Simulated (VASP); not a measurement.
# P2W: vacancies and antisites compared, part 3 of 7

Which native defect is cheapest in P2W, and how does that change with the growth condition? The start is a cell from a database of measured crystal structures.

VASP 6.6.1, plane waves and PAW; the level of theory is named at each step.

So far. Step 2 (Relaxing the host crystal): The run ended after 7 ionic steps, 0.011 eV below its first step, once forces and stress met EDIFFG = -0.02. Step 3 (The perfect supercell): The host is treated as a metal, as its relaxation found a gap under 0.3 eV or none, and only the neutral defect is run.

### 4. Reference P

This step: PBEsol; plane waves and PAW (P) (VASP 6.6.1).

System of this step: P. It takes space group Cmce (No. 64, orthorhombic). Conventional cell: a = 3.295 Å, b = 10.930 Å, c = 4.544 Å, α = 90.00°, β = 90.00°, γ = 90.00°. Nearest to P lie 3 P at 2.20 to 2.25 Å.

The reference for P is its crystal, relaxed at the cutoff of the large cell.

The input, INCAR:

```
SYSTEM = P
PREC = Normal
ENCUT = 300
EDIFF = 1E-05
NELM = 120
ISMEAR = 0
SIGMA = 0.1
LREAL = Auto
ALGO = Fast
GGA = PS
NBANDS = 16
LORBIT = 11
LWAVE = .FALSE.
LCHARG = .FALSE.
KPAR = 8
IBRION = 2
NSW = 25
ISIF = 3
EDIFFG = -0.02
POTIM = 0.4
```

The input, POSCAR:

```
P
1.0
    1.6477431241     -5.4650377251      0.0000000000
    1.6477431241      5.4650377251      0.0000000000
    0.0000000000      0.0000000000      4.5436355900
P
4
Direct
    0.4041431300      0.5958568700      0.9111848300
    0.5958568700      0.4041431300      0.0888151700
    0.0958568700      0.9041431300      0.4111848300
    0.9041431300      0.0958568700      0.5888151700
```

The input, KPOINTS:

```
Automatic mesh
0
Gamma
8 8 6
0 0 0
```

Potentials, in the order of the species: P (PBE family, release 64).

On the command line:

```sh
> mpirun -np 8 vasp_std
```

Log:

```text
[banner, memory and clock lines left out]
running    8 mpi-ranks, on    1 nodes
 distrk:  each k-point on    1 cores,    8 groups
 distr:  one band on    1 cores,    1 groups

 POSCAR found type information on POSCAR P
 POSCAR found :  1 types and       4 ions
 [... a notice as in an earlier step ...]

|                                                                             |
|               ----> ADVICE to this user running VASP <----                  |
|                                                                             |
|     You have a (more or less) 'small supercell' and for smaller cells       |
|     it is recommended to use the reciprocal-space projection scheme!        |
|     The real-space optimization is not efficient for small cells and it     |
|     is also less accurate ...                                               |
|     Therefore, set LREAL=.FALSE. in the INCAR file.                         |
|                                                                             |

 [... a notice as in an earlier step ...]

 LDA part: xc-table for (Slater+PW92), standard interpolation
 POSCAR, INCAR and KPOINTS ok, starting setup
 FFT: planning ... GRIDC
 FFT: planning ... GRID_SOFT
 FFT: planning ... GRID
 WAVECAR not read
 entering main loop
       N       E                     dE             d eps       ncg     rms          rms(c)
DAV:   1     0.438983668907E+02    0.43898E+02   -0.62048E+03  2688   0.682E+02
DAV:   2    -0.204812731206E+02   -0.64380E+02   -0.62286E+02  3696   0.140E+02
DAV:   3    -0.231381929903E+02   -0.26569E+01   -0.26493E+01  3584   0.312E+01
DAV:   4    -0.231659329604E+02   -0.27740E-01   -0.27733E-01  3512   0.373E+00
DAV:   5    -0.231665171996E+02   -0.58424E-03   -0.58421E-03  3672   0.486E-01    0.103E+01
RMM:   6    -0.230100211230E+02    0.15650E+00   -0.67285E-02  2688   0.130E+00    0.612E+00
RMM:   7    -0.229416538315E+02    0.68367E-01   -0.14893E-01  2728   0.200E+00    0.212E-01
RMM:   8    -0.229412790716E+02    0.37476E-03   -0.14717E-02  2688   0.793E-01    0.771E-02
RMM:   9    -0.229414979304E+02   -0.21886E-03   -0.28074E-03  2717   0.345E-01    0.106E-01
RMM:  10    -0.229415543347E+02   -0.56404E-04   -0.53640E-04  2755   0.159E-01    0.945E-02
RMM:  11    -0.229415931917E+02   -0.38857E-04   -0.17283E-04  2635   0.860E-02    0.611E-02
RMM:  12    -0.229415845616E+02    0.86301E-05   -0.48445E-05  2533   0.441E-02
   1 F= -.22941585E+02 E0= -.22941433E+02  d E =-.229416E+02
 curvature:   0.00 expect dE= 0.000E+00 dE for cont linesearch  0.000E+00
 trial: gam= 0.00000 g(F)=  0.127E-01 g(S)=  0.712E-02 ort = 0.000E+00 (trialstep = 0.100E+01)
 search vector abs. value=  0.198E-01
 bond charge predicted
       N       E                     dE             d eps       ncg     rms          rms(c)
DAV:   1    -0.229627806196E+02   -0.21187E-01   -0.42432E-01  3144   0.328E+00    0.424E-01
RMM:   2    -0.229586405981E+02    0.41400E-02   -0.16915E-02  2688   0.834E-01    0.228E-01
RMM:   3    -0.229568401800E+02    0.18004E-02   -0.72888E-03  2688   0.496E-01    0.737E-02
RMM:   4    -0.229569061968E+02   -0.66017E-04   -0.91382E-04  2702   0.208E-01    0.691E-02
RMM:   5    -0.229569140016E+02   -0.78049E-05   -0.15301E-04  2723   0.848E-02    0.309E-02
RMM:   6    -0.229569176749E+02   -0.36733E-05   -0.35892E-05  2211   0.381E-02
   2 F= -.22956918E+02 E0= -.22956766E+02  d E =-.153331E-01
[... from here on, the cycles between the ionic steps are left out ...]
   3 F= -.22961830E+02 E0= -.22961600E+02  d E =-.202455E-01
   4 F= -.22964304E+02 E0= -.22964145E+02  d E =-.227196E-01
   5 F= -.22976138E+02 E0= -.22975926E+02  d E =-.118340E-01
   6 F= -.22992394E+02 E0= -.22991613E+02  d E =-.280900E-01
   7 F= -.22983190E+02 E0= -.22982785E+02  d E =-.188861E-01
   8 F= -.22996129E+02 E0= -.22995528E+02  d E =-.318246E-01
   9 F= -.23006241E+02 E0= -.23005644E+02  d E =-.101122E-01
  10 F= -.23025265E+02 E0= -.23024675E+02  d E =-.291366E-01
  11 F= -.23009415E+02 E0= -.23007675E+02  d E =-.132864E-01
  12 F= -.23028104E+02 E0= -.23027434E+02  d E =-.319755E-01
  13 F= -.23029847E+02 E0= -.23029064E+02  d E =-.174250E-02
  14 F= -.23029915E+02 E0= -.23029073E+02  d E =-.181104E-02
  15 F= -.23029947E+02 E0= -.23029125E+02  d E =-.184258E-02
  16 F= -.23030610E+02 E0= -.23029815E+02  d E =-.663045E-03
  17 F= -.23031412E+02 E0= -.23030692E+02  d E =-.146479E-02
  18 F= -.23031893E+02 E0= -.23031162E+02  d E =-.481568E-03
  19 F= -.23032321E+02 E0= -.23031565E+02  d E =-.909368E-03
 curvature:  -2.04 expect dE=-0.855E-03 dE for cont linesearch -0.205E-05
 trial: gam= 0.15911 g(F)=  0.168E-04 g(S)=  0.402E-03 ort = 0.612E-04 (trialstep = 0.640E+00)
 search vector abs. value=  0.533E-03
 bond charge predicted
       N       E                     dE             d eps       ncg     rms          rms(c)
DAV:   1    -0.230326548940E+02   -0.33771E-03   -0.62769E-03  3560   0.423E-01    0.695E-02
RMM:   2    -0.230325681115E+02    0.86782E-04   -0.23643E-04  2688   0.986E-02    0.351E-02
RMM:   3    -0.230325238072E+02    0.44304E-04   -0.98039E-05  2688   0.584E-02    0.591E-03
RMM:   4    -0.230325241908E+02   -0.38355E-06   -0.12035E-05  1649   0.239E-02
  20 F= -.23032524E+02 E0= -.23031762E+02  d E =-.203266E-03
 trial-energy change:   -0.000203  1 .order   -0.000208   -0.000274   -0.000141
 step:   1.3157(harm=  1.3157)  dis= 0.00063  next Energy=   -23.032603 (dE=-0.282E-03)
 reached required accuracy - stopping structural energy minimisation
```

It took 38 s on 8 MPI ranks of Intel Xeon Platinum 8488C (Sapphire Rapids), shared host; peak memory 1.3 GiB.

Parts of OUTCAR (step 4):

```text
  LATTYP: Found a base centered orthorhombic cell.
 ALAT       =     3.2954862482
 B/A-ratio  =     3.3166806435
 C/A-ratio  =     1.3787451222

 Subroutine GETGRP returns: Found  8 space group operations
 (whereof  4 operations were pure point group operations)

The static configuration has the point symmetry C_2h.
 The point group associated with its full space group is D_2h.

 Found     84 irreducible k-points:

   k-points           NKPTS =     84   k-points in BZ     NKDIM =     84   number of bands    NBANDS=     16

   dimension x,y,z NGX =    24 NGY =   24 NGZ =   20
   dimension x,y,z NGXF=    48 NGYF=   48 NGZF=   40

   ENCUT  =  300.0 eV  22.05 Ry    4.70 a.u.   8.06  8.06  6.42*2*pi/ulx,y,z

   NELECT =      20.0000    total number of electrons

 E-fermi :   7.2675

 k-point     1 :       0.0000    0.0000    0.0000
  band No.  band energies     occupation
    ...
      6       3.0816      2.00000
      7       3.2524      2.00000
      8       4.3943      2.00000
      9       4.7038      2.00000
     10       5.9643      2.00000
     11       8.3061      0.00000
     12       8.5024      0.00000
     13       9.2078      0.00000
     14      10.7695      0.00000
     15      12.7997      0.00000
    ...

 k-point     2 :       0.1250    0.0000    0.0000
  band No.  band energies     occupation
    ...
      6       2.3183      2.00000
      7       2.5210      2.00000
      8       4.4791      2.00000
      9       4.4888      2.00000
     10       6.1827      2.00000
     11       8.5113      0.00000
     12       9.7561      0.00000
     13       9.8555      0.00000
     14      10.4865      0.00000
     15      11.7469      0.00000
    ...

  Total        0.0590408     -0.0061488      0.0686514      0.0000000      0.0000000      0.0000000
  in kB        1.3362324     -0.1391614      1.5537437      0.0000000      0.0000000      0.0000000
  external PRESSURE =       0.9169382 kB  Pullay stress =       0.0000000 kB

  energy-cutoff  :      300.00
  volume of cell :       70.79
      direct lattice vectors                 reciprocal lattice vectors
     1.658468943 -5.128872289  0.000000000     0.301482884 -0.097487317 -0.000000000
     1.658468943  5.128872289 -0.000000000     0.301482884  0.097487317  0.000000000
     0.000000000 -0.000000000  4.161228517     0.000000000  0.000000000  0.240313647

 POSITION                                       TOTAL-FORCE (eV/Angst)
 -----------------------------------------------------------------------------------
      1.65847      1.08553      3.86482         0.000000     -0.003540     -0.018980
      1.65847     -1.08553      0.29641         0.000000      0.003540      0.018980
      1.65847      4.04334      1.78420         0.000000      0.003540     -0.018980
      1.65847     -4.04334      2.37703         0.000000     -0.003540      0.018980
 -----------------------------------------------------------------------------------
    total drift:                                0.000000      0.000000     -0.000000

  FREE ENERGIE OF THE ION-ELECTRON SYSTEM (eV)
  ---------------------------------------------------
  free  energy   TOTEN  =       -23.0325241908 eV

  energy  without entropy=      -23.0309999866  energy(sigma->0) =      -23.03176209

 total charge
# of ion       s       p       d       tot
------------------------------------------
    1        1.083   1.362   0.000   2.445
    2        1.083   1.362   0.000   2.445
    3        1.083   1.362   0.000   2.445
    4        1.083   1.362   0.000   2.445
--------------------------------------------------
tot          4.330   5.449   0.000   9.779

[... 1 part as in an earlier step ...]

[... 7 further parts left out ...]
```

CONTCAR:

```
P
   1.00000000000000
     1.6584689431974919   -5.1288722892063268    0.0000000000000000
     1.6584689431974919    5.1288722892063268   -0.0000000000000000
     0.0000000000000000   -0.0000000000000000    4.1612285173894374
  P
     4
Direct
     0.3941747094601190    0.6058252905398812    0.9287682326109170
     0.6058252905398812    0.3941747094601190    0.0712317673890829
     0.1058252905398809    0.8941747094601188    0.4287682326109171
     0.8941747094601188    0.1058252905398809    0.5712317673890830
```

After so large a change of volume the plane waves of the start cell no longer fit, so the final stress carries a basis-set error. The run keeps the 8 symmetry operations of its start, so it cannot find a distortion of lower symmetry.

Step by step:

| step | energy less that of the first step (eV) | largest force (eV/Å) | pressure (GPa) | volume (Å³) |
| --- | --- | --- | --- | --- |
| 1 | 0.0000 | 0.2865 | -0.93 | 81.83 |
| 2 | -0.0153 | 0.2077 | -0.47 | 80.71 |
| 3 | -0.0202 | 0.2850 | 0.47 | 78.39 |
| 4 | -0.0227 | 0.2207 | 0.17 | 79.24 |
| 5 | -0.0346 | 0.1342 | -0.14 | 78.64 |
| 6 | -0.0508 | 0.0504 | -0.71 | 77.27 |
| 7 | -0.0416 | 0.3747 | -1.64 | 74.53 |
| 8 | -0.0545 | 0.1365 | -0.99 | 76.43 |
| 9 | -0.0647 | 0.1037 | -0.78 | 75.60 |
| 10 | -0.0837 | 0.0241 | -0.11 | 73.14 |
| 11 | -0.0678 | 0.2836 | 1.98 | 68.25 |
| 12 | -0.0865 | 0.1028 | 0.53 | 71.55 |
| 13 | -0.0883 | 0.0592 | -0.02 | 71.51 |
| 14 | -0.0883 | 0.0609 | -0.21 | 71.49 |
| 15 | -0.0884 | 0.0603 | -0.13 | 71.50 |
| 16 | -0.0890 | 0.0368 | -0.15 | 71.40 |
| 17 | -0.0898 | 0.0384 | -0.15 | 71.13 |
| 18 | -0.0903 | 0.0268 | -0.03 | 70.99 |
| 19 | -0.0907 | 0.0104 | 0.21 | 70.70 |
| 20 | -0.0909 | 0.0193 | 0.09 | 70.79 |

| conventional cell, symmetrised | before | after | change |
| --- | --- | --- | --- |
| a (Å) | 3.295 | 3.317 | +0.7 % |
| b (Å) | 10.930 | 10.258 | -6.2 % |
| c (Å) | 4.544 | 4.161 | -8.4 % |
| volume (Å³/atom) | 20.46 | 17.70 | -13.5 % |

The atoms that moved most (Å, as changes of fractional coordinates times the final cell):

| atom | dx | dy | dz | length |
| --- | --- | --- | --- | --- |
| P1 | 0.000 | 0.102 | 0.073 | 0.126 |
| P2 | 0.000 | -0.102 | -0.073 | 0.126 |
| P4 | 0.000 | 0.102 | -0.073 | 0.126 |
| P3 | 0.000 | -0.102 | 0.073 | 0.126 |

The relaxed structure:

```xyz
4
Lattice="1.6585 -5.1289 0.0000 1.6585 5.1289 0.0000 0.0000 0.0000 4.1612" Properties=species:S:1:pos:R:3 pbc="T T T"
P     1.6585    1.0855    3.8648
P     1.6585   -1.0855    0.2964
P     1.6585    4.0433    1.7842
P     1.6585   -4.0433    2.3770
```

Numbers from this step:

| Property | Result |
| --- | --- |
| electronic cycles | 121 |
| electrons | 20 |
| free energy (TOTEN) | -23.03 eV |
| energy at zero smearing | -23.03 eV |
| Fermi energy | 7.268 eV |

The run ended after 20 ionic steps, 0.091 eV below its first step, once forces and stress met EDIFFG = -0.02.

Energy at zero smearing: -23.03176 eV.

### 5. Reference W

This step: PBEsol; plane waves and PAW (W) (VASP 6.6.1).

System of this step: W. It takes space group Im-3m (No. 229, cubic). The conventional cell has a = 3.160 Å, b = 3.160 Å, c = 3.160 Å, α = 90.00°, β = 90.00°, γ = 90.00°. Nearest to W lie 8 W at 2.74 Å.

The reference for W is its crystal, relaxed at the cutoff of the large cell.

Edit INCAR of step 4 so:

```diff
@@ -1,2 +1,2 @@
-SYSTEM = P
+SYSTEM = W
 PREC = Normal
@@ -5,3 +5,3 @@
 NELM = 120
-ISMEAR = 0
+ISMEAR = 1
 SIGMA = 0.1
@@ -10,3 +10,3 @@
 GGA = PS
-NBANDS = 16
+NBANDS = 9
 LORBIT = 11
```

The input, POSCAR:

```
W
1.0
   -1.5800000000      1.5800000000      1.5800000000
    1.5800000000     -1.5800000000      1.5800000000
    1.5800000000      1.5800000000     -1.5800000000
W
1
Direct
    0.0000000000      0.0000000000      0.0000000000
```

The input, KPOINTS:

```
Automatic mesh
0
Gamma
12 12 12
0 0 0
```

The projector-augmented-wave data sets are W (PBE family, release 64).

On the command line:

```sh
> mpirun -np 8 vasp_std
```

Log:

```text
[banner, memory and clock lines left out]
running    8 mpi-ranks, on    1 nodes
 distrk:  each k-point on    1 cores,    8 groups
 distr:  one band on    1 cores,    1 groups

 POSCAR found type information on POSCAR W
 POSCAR found :  1 types and       1 ions
 [... a notice as in an earlier step ...]

 [... a notice as in an earlier step ...]

 [... a notice as in an earlier step ...]

 LDA part: xc-table for (Slater+PW92), standard interpolation
 POSCAR, INCAR and KPOINTS ok, starting setup
 FFT: planning ... GRIDC
 FFT: planning ... GRID_SOFT
 FFT: planning ... GRID
 WAVECAR not read
 entering main loop
       N       E                     dE             d eps       ncg     rms          rms(c)
DAV:   1    -0.375279386821E+01   -0.37528E+01   -0.20689E+03  1420   0.343E+02
DAV:   2    -0.144538346775E+02   -0.10701E+02   -0.10086E+02  1486   0.886E+01
DAV:   3    -0.146133182770E+02   -0.15948E+00   -0.15836E+00  1533   0.854E+00
DAV:   4    -0.146135819530E+02   -0.26368E-03   -0.26364E-03  1514   0.351E-01
DAV:   5    -0.146135824978E+02   -0.54478E-06   -0.54497E-06  1497   0.139E-02    0.230E+01
RMM:   6    -0.140819051145E+02    0.53168E+00   -0.21398E-01  1296   0.303E+00    0.110E+01
RMM:   7    -0.138747348378E+02    0.20717E+00   -0.30772E-01  1296   0.349E+00    0.313E-01
RMM:   8    -0.138746623235E+02    0.72514E-04   -0.16124E-02  1296   0.131E+00    0.749E-01
RMM:   9    -0.138748111447E+02   -0.14882E-03   -0.22950E-03  1296   0.325E-01    0.584E-01
RMM:  10    -0.138743861274E+02    0.42502E-03   -0.18430E-03  1296   0.313E-01    0.204E-01
RMM:  11    -0.138743346653E+02    0.51462E-04   -0.12097E-04  1296   0.114E-01    0.144E-01
RMM:  12    -0.138743426988E+02   -0.80334E-05   -0.17882E-05  1076   0.254E-02
   1 F= -.13874343E+02 E0= -.13874043E+02  d E =-.138743E+02
 curvature:   0.00 expect dE= 0.000E+00 dE for cont linesearch  0.000E+00
 trial: gam= 0.00000 g(F)=  0.128E-64 g(S)=  0.349E-01 ort = 0.000E+00 (trialstep = 0.100E+01)
 search vector abs. value=  0.349E-01
 bond charge predicted
       N       E                     dE             d eps       ncg     rms          rms(c)
DAV:   1    -0.138651944463E+02    0.91402E-02   -0.14053E+00  1300   0.858E+00    0.340E+00
RMM:   2    -0.138471945501E+02    0.18000E-01   -0.75707E-03  1296   0.669E-01    0.138E+00
RMM:   3    -0.138426822031E+02    0.45123E-02   -0.52622E-03  1296   0.456E-01    0.757E-02
RMM:   4    -0.138427891644E+02   -0.10696E-03   -0.29777E-04  1290   0.166E-01    0.141E-01
RMM:   5    -0.138428394712E+02   -0.50307E-04   -0.44490E-05  1241   0.470E-02    0.321E-02
RMM:   6    -0.138429016613E+02   -0.62190E-04   -0.63083E-05  1216   0.419E-02    0.845E-02
RMM:   7    -0.138429021491E+02   -0.48773E-06   -0.79890E-06   917   0.212E-02
   2 F= -.13842902E+02 E0= -.13842810E+02  d E =0.314405E-01
[...]
3 F= -.13879458E+02 E0= -.13879155E+02  d E =-.511499E-02
 curvature:  -0.13 expect dE=-0.114E-04 dE for cont linesearch -0.114E-04
 ZBRENT: interpolating
 opt :   0.2780  next Energy=   -13.879469 (dE=-0.513E-02)
 bond charge predicted
       N       E                     dE             d eps       ncg     rms          rms(c)
DAV:   1    -0.138794718799E+02   -0.12567E-04   -0.21806E-04  1472   0.106E-01    0.201E-01
RMM:   2    -0.138794714865E+02    0.39343E-06   -0.11063E-06   676   0.762E-03
   4 F= -.13879471E+02 E0= -.13879170E+02  d E =-.512879E-02
 curvature:  -0.13 expect dE=-0.421E-06 dE for cont linesearch -0.421E-06
 trial: gam=-0.00963 g(F)=  0.554E-62 g(S)=  0.330E-05 ort = 0.339E-03 (trialstep = 0.856E+00)
 search vector abs. value=  0.413E-09
 reached required accuracy - stopping structural energy minimisation
```

Elapsed: 5 s, on 8 MPI ranks; peak memory 0.76 GiB.

From OUTCAR (step 5):

```text
   k-points           NKPTS =     72   k-points in BZ     NKDIM =     72   number of bands    NBANDS=      9

   ENCUT  =  300.0 eV  22.05 Ry    4.70 a.u.   3.86  3.86  3.86*2*pi/ulx,y,z

   NELECT =       6.0000    total number of electrons

 E-fermi :   7.8282

 k-point     1 :       0.0000    0.0000    0.0000
  band No.  band energies     occupation
      1      -1.8635      2.00000
      2       6.6254      2.00000
      3       6.6254      2.00000
      4       6.6254      2.00000
      5      10.1562      0.00000
      6      10.1562      0.00000
      7      23.2508      0.00000
      8      23.2508      0.00000
      9      23.2508      0.00000

  Total       -0.0053407     -0.0053407     -0.0053407      0.0000000      0.0000000      0.0000000
  in kB       -0.5520412     -0.5520412     -0.5520412      0.0000000      0.0000000      0.0000000
  external PRESSURE =      -0.5520412 kB  Pullay stress =       0.0000000 kB

 POSITION                                       TOTAL-FORCE (eV/Angst)
 -----------------------------------------------------------------------------------
      1.57069      1.57069      1.57069        -0.000000      0.000000     -0.000000
 -----------------------------------------------------------------------------------
    total drift:                                0.000000     -0.000000      0.000000

  FREE ENERGIE OF THE ION-ELECTRON SYSTEM (eV)
  ---------------------------------------------------
  free  energy   TOTEN  =       -13.8794714865 eV

  energy  without entropy=      -13.8785679022  energy(sigma->0) =      -13.87917029

[... 1 part as in an earlier step ...]

[... 15 further parts left out ...]
```

CONTCAR:

```
W
   1.00000000000000
    -1.5706942508071360    1.5706942508071360    1.5706942508071360
     1.5706942508071360   -1.5706942508071360    1.5706942508071360
     1.5706942508071360    1.5706942508071360   -1.5706942508071360
  W
     1
Direct
     1.0000000000000000    1.0000000000000000    1.0000000000000000
```

The run keeps the 48 symmetry operations of its start, so it cannot find a distortion of lower symmetry.

Step by step:

| step | energy less that of the first step (eV) | largest force (eV/Å) | pressure (GPa) | volume (Å³) |
| --- | --- | --- | --- | --- |
| 1 | 0.0000 | 0.0000 | -5.57 | 15.78 |
| 2 | 0.0314 | 0.0000 | 16.82 | 14.80 |
| 3 | -0.0051 | 0.0000 | -0.28 | 15.51 |
| 4 | -0.0051 | 0.0000 | -0.06 | 15.50 |

| conventional cell, symmetrised | before | after | change |
| --- | --- | --- | --- |
| a (Å) | 3.160 | 3.141 | -0.6 % |
| b (Å) | 3.160 | 3.141 | -0.6 % |
| c (Å) | 3.160 | 3.141 | -0.6 % |
| volume (Å³/atom) | 15.78 | 15.50 | -1.8 % |

Final coordinates:

```cif
data_structure
_symmetry_space_group_name_H-M 'P 1'
_symmetry_Int_Tables_number 1
_cell_length_a 2.7205
_cell_length_b 2.7205
_cell_length_c 2.7205
_cell_angle_alpha 109.471
_cell_angle_beta 109.471
_cell_angle_gamma 109.471
_cell_volume 15.50
loop_
_atom_site_label
_atom_site_type_symbol
_atom_site_fract_x
_atom_site_fract_y
_atom_site_fract_z
_atom_site_occupancy
W1 W 0.00000 0.00000 0.00000 1
```

This step gave:

| Property | Result |
| --- | --- |
| electronic cycles | 28 |
| electrons | 6 |
| free energy (TOTEN) | -13.88 eV |
| energy at zero smearing | -13.88 eV |
| Fermi energy | 7.828 eV |

The run ended after 4 ionic steps, 0.005 eV below its first step, once forces and stress met EDIFFG = -0.02.

Energy at zero smearing: -13.87917 eV.

(Continued in part 4 of 7.)

[Lines on the potential files, build, host, timing and source positions are cut from VASP's logs without a mark.]

[Logs are printed without paths, hosts, clocks, repeated set-up lines and the standing remarks that a program may print on its own settings, such as how far it seeks lower states.]

[Hosts, paths, dates, database ids (printed as entryN), source tags and the programs' standing remarks are cut or masked in the printed files.]

[In band tables of VASP the shares of atoms and orbitals are scaled to a sum of 1 inside the atoms' spheres.]

[Runs that stopped without an error message from VASP are left out.]
